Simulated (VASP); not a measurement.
# LaAg (Pm-3m) in VASP: single point with PBEsol

Aim: the single point of LaAg with PBEsol.

All numbers are computed with VASP 6.6.1; they aren't measurements. Logs are shortened: lines on timing, memory, paths and dates and some standing lists are left out, and cuts for length are marked.

## (1) The cell of the first run

Symmetry: Pm-3m, No. 221, cubic system. Conventional cell: a = 3.750 Å, b = 3.750 Å, c = 3.750 Å, α = 90.00°, β = 90.00°, γ = 90.00°. Within 4.3 Å of La (site symmetry m-3m) lie 8 Ag at 3.25 Å and 6 La at 3.75 Å. Within 4.3 Å of Ag (site symmetry m-3m) lie 8 La at 3.25 Å and 6 Ag at 3.75 Å.

## (2) Single point, PBEsol

INCAR

```
SYSTEM = LaAg
  PREC = Accurate
  ENCUT = 500
  EDIFF = 1E-6
  ISMEAR = 0
  SIGMA = 0.05
  LREAL = Auto
  LASPH = .True.
  NELM = 200
  ALGO = Normal
  ISIF = 2
  LWAVE = .False.
  LCHARG = .True.
  GGA = PS
  LELF = .True.
  LVHAR = .True.
  NBANDS = 198
  GGA_COMPAT = .False.
  LMAXMIX = 6
```

KPOINTS

```
Automatic mesh
0
Gamma
  3 3 3
  0 0 0
```

POSCAR

```
LaAg
1.0
   -7.5007828608      0.0000000000     -7.5007828608
   -7.5007828608      7.5007828608      0.0000000000
    0.0000000000      7.5007828608     -7.5007828608
La Ag
16 16
Direct
    0.7500000000      0.7500000000      0.2500000000
    0.7500000000      0.7500000000      0.7500000000
    0.7500000000      0.2500000000      0.2500000000
    0.5000000000      0.5000000000      0.0000000000
    0.7500000000      0.2500000000      0.7500000000
    0.5000000000      0.5000000000      0.5000000000
    0.2500000000      0.7500000000      0.2500000000
    0.2500000000      0.7500000000      0.7500000000
    0.5000000000      0.0000000000      0.0000000000
    0.5000000000      0.0000000000      0.5000000000
    0.2500000000      0.2500000000      0.2500000000
    1.0000000000      0.5000000000      1.0000000000
    0.2500000000      0.2500000000      0.7500000000
    0.0000000000      0.5000000000      0.5000000000
    1.0000000000      1.0000000000      0.0000000000
    0.0000000000      0.0000000000      0.5000000000
    0.3750000000      0.8750000000      0.3750000000
    0.3750000000      0.8750000000      0.8750000000
    0.3750000000      0.3750000000      0.3750000000
    0.1250000000      0.6250000000      0.1250000000
    0.3750000000      0.3750000000      0.8750000000
    0.1250000000      0.6250000000      0.6250000000
    0.8750000000      0.8750000000      0.3750000000
    0.8750000000      0.8750000000      0.8750000000
    0.1250000000      0.1250000000      0.1250000000
    0.1250000000      0.1250000000      0.6250000000
    0.8750000000      0.3750000000      0.3750000000
    0.6250000000      0.6250000000      0.1250000000
    0.8750000000      0.3750000000      0.8750000000
    0.6250000000      0.6250000000      0.6250000000
    0.6250000000      0.1250000000      0.1250000000
    0.6250000000      0.1250000000      0.6250000000
```

Potentials or basis: VASP PAW PBE potentials, release 64 (La, Ag).

Command:

```
cat potpaw_PBE.64/La/POTCAR potpaw_PBE.64/Ag/POTCAR > POTCAR
mpirun -np 1 vasp_std > vasp.out
```

OUTCAR:

```text
SYSTEM = LaAg
   PREC = Accurate
   ENCUT = 500
   EDIFF = 1E-6
   ISMEAR = 0
   LREAL = Auto
   LASPH = .True.
   NELM = 200
   ISIF = 2
   GGA = PS

 ion  position               nearest neighbor table
   1  0.750  0.750  0.250-  17 3.25  20 3.25  23 3.25  24 3.25  27 3.25  28 3.25  30 3.25  31 3.25

   2  0.750  0.750  0.750-  18 3.25  22 3.25  23 3.25  24 3.25  28 3.25  29 3.25  30 3.25  32 3.25

   3  0.750  0.250  0.250-  19 3.25  23 3.25  25 3.25  27 3.25  28 3.25  29 3.25  31 3.25  32 3.25

   4  0.500  0.500  0.000-  18 3.25  19 3.25  20 3.25  21 3.25  28 3.25  29 3.25  30 3.25  31 3.25

   5  0.750  0.250  0.750-  21 3.25  24 3.25  26 3.25  27 3.25  29 3.25  30 3.25  31 3.25  32 3.25

   6  0.500  0.500  0.500-  17 3.25  19 3.25  21 3.25  22 3.25  27 3.25  28 3.25  30 3.25  32 3.25
[... 47 lines left out ...]
  30  0.625  0.625  0.625-   1 3.25   2 3.25   4 3.25   5 3.25   6 3.25   8 3.25  10 3.25  14 3.25

  31  0.625  0.125  0.125-   1 3.25   3 3.25   4 3.25   5 3.25   9 3.25  10 3.25  11 3.25  15 3.25

  32  0.625  0.125  0.625-   2 3.25   3 3.25   5 3.25   6 3.25   9 3.25  10 3.25  13 3.25  16 3.25

  LATTYP: Found a face centered cubic cell.
 ALAT       =    15.0015657216

  Lattice vectors:

 A1 = (  -7.5007828608,   0.0000000000,  -7.5007828608)
 A2 = (  -7.5007828608,   7.5007828608,   0.0000000000)
 A3 = (   0.0000000000,   7.5007828608,  -7.5007828608)

Analysis of symmetry for initial positions (statically):
=====================================================================
 Subroutine PRICEL returns following result:

  LATTYP: Found a simple cubic cell.
 ALAT       =     3.7503914304

  Lattice vectors:

 A1 = (   0.0000000000,  -3.7503914304,   0.0000000000)
 A2 = (  -3.7503914304,   0.0000000000,   0.0000000000)
 A3 = (   0.0000000000,   0.0000000000,  -3.7503914304)

  16 primitive cells build up your supercell.

 Routine SETGRP: Setting up the symmetry group for a
 face centered cubic supercell.

 Subroutine GETGRP returns: Found 48 space group operations
 (whereof 48 operations were pure point group operations)
 out of a pool of 48 trial point group operations.

The static configuration has the point symmetry O_h .

Analysis of symmetry for dynamics (positions and initial velocities):
=====================================================================
 Subroutine PRICEL returns following result:

  LATTYP: Found a simple cubic cell.
 ALAT       =     3.7503914304

  Lattice vectors:

 A1 = (   0.0000000000,  -3.7503914304,   0.0000000000)
 A2 = (  -3.7503914304,   0.0000000000,   0.0000000000)
 A3 = (   0.0000000000,   0.0000000000,  -3.7503914304)

  16 primitive cells build up your supercell.

 Routine SETGRP: Setting up the symmetry group for a
 face centered cubic supercell.

 Subroutine GETGRP returns: Found 48 space group operations
 (whereof 48 operations were pure point group operations)
 out of a pool of 48 trial point group operations.

The dynamic configuration has the point symmetry O_h .

 Subroutine INISYM returns: Found 48 space group operations
 (whereof 48 operations are pure point group operations),
 and found    16 'primitive' translations

----------------------------------------------------------------------------------------

                                     Primitive cell

  volume of cell :      52.7509

  direct lattice vectors                    reciprocal lattice vectors
     0.000000000 -3.750391430  0.000000000     0.000000000 -0.266638835  0.000000000
    -3.750391430  0.000000000  0.000000000    -0.266638835  0.000000000  0.000000000
     0.000000000  0.000000000 -3.750391430     0.000000000  0.000000000 -0.266638835

  length of vectors
     3.750391430  3.750391430  3.750391430     0.266638835  0.266638835  0.266638835

  position of ions in fractional coordinates (direct lattice)
     0.000000000  0.000000000  0.000000000
     0.500000000  0.500000000  0.500000000

  ion indices of the primitive-cell ions
   primitive index   ion index
                 1           1
                 2          28

----------------------------------------------------------------------------------------

 KPOINTS: Automatic mesh

Automatic generation of k-mesh.
 Grid dimensions read from file:
 generate k-points for:    3    3    3

 Generating k-lattice:

  Cartesian coordinates                     Fractional coordinates (reciprocal lattice)
    -0.022219903 -0.022219903 -0.022219903     0.333333333  0.000000000  0.000000000
    -0.022219903  0.022219903  0.022219903     0.000000000  0.333333333  0.000000000
     0.022219903  0.022219903 -0.022219903     0.000000000  0.000000000  0.333333333

  Length of vectors
     0.038486001  0.038486001  0.038486001

  Shift w.r.t. Gamma in fractional coordinates (k-lattice)
     0.000000000  0.000000000  0.000000000

 Subroutine IBZKPT returns following result:
 ===========================================

 Found      4 irreducible k-points:

 Following reciprocal coordinates:
            Coordinates               Weight
  0.000000  0.000000  0.000000      1.000000
  0.333333  0.000000  0.000000      8.000000
  0.333333  0.333333  0.000000      6.000000
 -0.333333  0.333333  0.000000     12.000000
   k-points           NKPTS =      4   k-points in BZ     NKDIM =      4   number of bands    NBANDS=    198
   number of dos      NEDOS =    301   number of ions     NIONS =     32
   total plane-waves  NPLWV = 512000
   dimension x,y,z NGX =    80 NGY =   80 NGZ =   80
   dimension x,y,z NGXF=   160 NGYF=  160 NGZF=  160
   ions per type =              16  16
   NGX,Y,Z   is equivalent  to a cutoff of  12.54, 12.54, 12.54 a.u.
   NGXF,Y,Z  is equivalent  to a cutoff of  25.08, 25.08, 25.08 a.u.
 SYSTEM =  LaAg
   PREC   = accura    normal or accurate (medium, high low for compatibility)
   ISTART =      0    job   : 0-new  1-cont  2-samecut
   ICHARG =      2    charge: 1-file 2-atom 10-const
   ISPIN  =      1    spin polarized calculation?
   LNONCOLLINEAR =      F non collinear calculations
   LSORBIT =      F    spin-orbit coupling
   LASPH  =      T    aspherical Exc in radial PAW
   ENCUT  =  500.0 eV  36.75 Ry    6.06 a.u.  19.34 19.34 19.34*2*pi/ulx,y,z
   NELM   =    200;   NELMIN=  2; NELMDL= -5     # of ELM steps
   EDIFF  = 0.1E-05   stopping-criterion for ELM
   LREAL  =      T    real-space projection
   EDIFFG = 0.1E-04   stopping-criterion for IOM
   NSW    =      0    number of steps for IOM
   IBRION =     -1    ionic relax: 0-MD 1-quasi-New 2-CG
   NFREE  =      0    steps in history (QN), initial steepest desc. (CG)
   ISIF   =      2    stress and relaxation
   ISYM   =      2    0-nonsym 1-usesym 2-fastsym
   POTIM  = 0.5000    time-step for ionic-motion
   TEBEG  =    0.0;   TEEND  =   0.0 temperature during run
   PSTRESS=    0.0 pullay stress
   NELECT =     352.0000    total number of electrons
   NUPDOWN=      -1.0000    fix difference up-down
   EMIN   =  10.00;   EMAX   =-10.00  energy-range for DOS
   EFERMI =   0.00;   METHOD = LEGACY
   ISMEAR =     0;   SIGMA  =   0.05  broadening in eV -4-tet -1-fermi 0-gaus
   EFERMI_NEDOS =   21; number of points for ismear=-14 and -15
   IALGO  =     38    algorithm
   IMIX   =      4    mixing-type and parameters
     AMIX     =   0.40;   BMIX     =  1.00
     AMIX_MAG =   1.60;   BMIX_MAG =  1.00
  volume/ion in A,a.u.               =      26.38       177.99
  Fermi-wavevector in a.u.,A,eV,Ry     =   1.223130  2.311380 20.354940  1.496046
  Thomas-Fermi vector in A             =   2.358252
   LORBIT       =      0    0 simple, 1 ext, 2 COOP (PROOUT), +10 PAW based schemes
   GGA     = PS    functional components
   LHFCALC =     F    Hartree Fock is set to
   AEXX    =    0.0000 exact exchange contribution
   IVDW    =     0    specifies the selected vdW correction
   LEPSILON=     F    determine dielectric tensor
   LRPA    =     F    only Hartree local field effects (RPA)
 non-spin polarized calculation
 Gauss-broadening in eV      SIGMA  =   0.05
  energy-cutoff  :      500.00
  volume of cell :      844.01
 maximum number of plane-waves:     21595
 NGX is ok and might be reduce to    80
   NGX = 39   NGY = 39   NGZ = 39

 number of electron     351.9999901 magnetization

 Free energy of the ion-electron system (eV)
  ---------------------------------------------------
  ext. energy  EPLUGINS =         0.00000000
  ---------------------------------------------------
  free energy    TOTEN  =      -145.64644373 eV

  energy without entropy =     -145.59573127  energy(sigma->0) =     -145.62108750

 E-fermi :   8.3937     XC(G=0): -10.6898

 val. band max:        8.3487566708   @ k =   0.3333   0.3333   0.0000
 cond. band min:       8.4058243208   @ k =   0.3333   0.3333   0.0000
 fundamental gap:      0.0570676499
 Fermi energy:         8.3936517720

 k-point     1 :       0.0000    0.0000    0.0000
  band No.  band energies     occupation
      1     -24.6413      2.00000
      2     -24.5720      2.00000
      3     -24.5720      2.00000
      4     -24.5720      2.00000
      5     -24.5414      2.00000
      6     -24.5414      2.00000
[... 180 lines left out ...]
    187       8.7454      0.00000
    188       9.2556      0.00000

 k-point     2 :       0.3333    0.0000    0.0000
  band No.  band energies     occupation
      1     -24.6276      2.00000
      2     -24.5908      2.00000
      3     -24.5682      2.00000
      4     -24.5682      2.00000
      5     -24.5682      2.00000
      6     -24.5573      2.00000
[... 180 lines left out ...]
    187       8.8618      0.00000
    188       8.8753      0.00000

 k-point     3 :       0.3333    0.3333    0.0000
  band No.  band energies     occupation
      1     -24.6242      2.00000
      2     -24.5895      2.00000
      3     -24.5695      2.00000
      4     -24.5695      2.00000
      5     -24.5695      2.00000
      6     -24.5695      2.00000
[... 180 lines left out ...]
    187       9.1944      0.00000
    188       9.1944      0.00000

 k-point     4 :      -0.3333    0.3333    0.0000
  band No.  band energies     occupation
      1     -24.6073      2.00000
      2     -24.5981      2.00000
      3     -24.5981      2.00000
      4     -24.5734      2.00000
      5     -24.5734      2.00000
      6     -24.5408      2.00000
[... 180 lines left out ...]
    187       8.8716      0.00000
    188       9.0269      0.00000
 [bands above 188 left out]

------------------------ aborting loop because EDIFF is reached ----------------------------------------

  FORCE on cell =-STRESS in cart. coord.  units (eV):
  Direction    XX          YY          ZZ          XY          YZ          ZX
  --------------------------------------------------------------------------------------
  -------------------------------------------------------------------------------------
  Total        0.1252444      0.1252444      0.1252444      0.0000000     -0.0000000      0.0000000
  in kB        0.2377492      0.2377492      0.2377492      0.0000000     -0.0000000      0.0000000
  external PRESSURE =       0.2377492 kB  Pullay stress =       0.0000000 kB

 VOLUME and BASIS-vectors are now :
 -----------------------------------------------------------------------------
  energy-cutoff  :      500.00
  volume of cell :      844.01
      direct lattice vectors                 reciprocal lattice vectors
    -7.500782861  0.000000000 -7.500782861    -0.066659709 -0.066659709 -0.066659709
    -7.500782861  7.500782861  0.000000000    -0.066659709  0.066659709  0.066659709
     0.000000000  7.500782861 -7.500782861     0.066659709  0.066659709 -0.066659709

 POSITION                                       TOTAL-FORCE (eV/Angst)
 -----------------------------------------------------------------------------------
    -11.25117      7.50078     -7.50078         0.000000     -0.000000      0.000000
    -11.25117     11.25117    -11.25117        -0.000000     -0.000000     -0.000000
     -7.50078      3.75039     -7.50078        -0.000000      0.000000     -0.000000
     -7.50078      3.75039     -3.75039         0.000000     -0.000000     -0.000000
     -7.50078      7.50078    -11.25117        -0.000000     -0.000000      0.000000
     -7.50078      7.50078     -7.50078         0.000000      0.000000      0.000000
[... 24 lines left out ...]
     -5.62559      1.87520     -5.62559         0.000000     -0.000000     -0.000000
     -5.62559      5.62559     -9.37598        -0.000000      0.000000      0.000000
 -----------------------------------------------------------------------------------
    total drift:                                0.000000      0.000000      0.000000

  FREE ENERGIE OF THE ION-ELECTRON SYSTEM (eV)
  ---------------------------------------------------
  free  energy   TOTEN  =      -145.6464437346 eV

  energy  without entropy=     -145.5957312741  energy(sigma->0) =     -145.62108750
```

It took 1.6 h on 1 thread of Intel Xeon 8259CL, shared host; peak memory 1.2 GiB.

What came out:

```
Free energy            : -145.6464 eV
Pressure               : 0.0 GPa
Band gap on the k mesh : zero (bands 176 and 177 overlap by 0.40 eV)
```

Levels at points of the mesh, in eV from the Fermi level:
| k point | band 171 | band 172 | band 173 | band 174 | band 175 | band 176 | band 177 | band 178 |
| --- | --- | --- | --- | --- | --- | --- | --- | --- |
| (0.00, 0.00, 0.00) | 0.14 | 0.35 | 0.35 | 0.35 | 0.35 | 0.35 | 0.35 | 0.35 |

Caveat: the PAW data sets were made with another functional, which shifts forces and pressure a little; spin-orbit coupling is left out, which moves the levels of the heavy elements.

The gap in the log of VASP goes by the Fermi energy; the results here count the filled bands.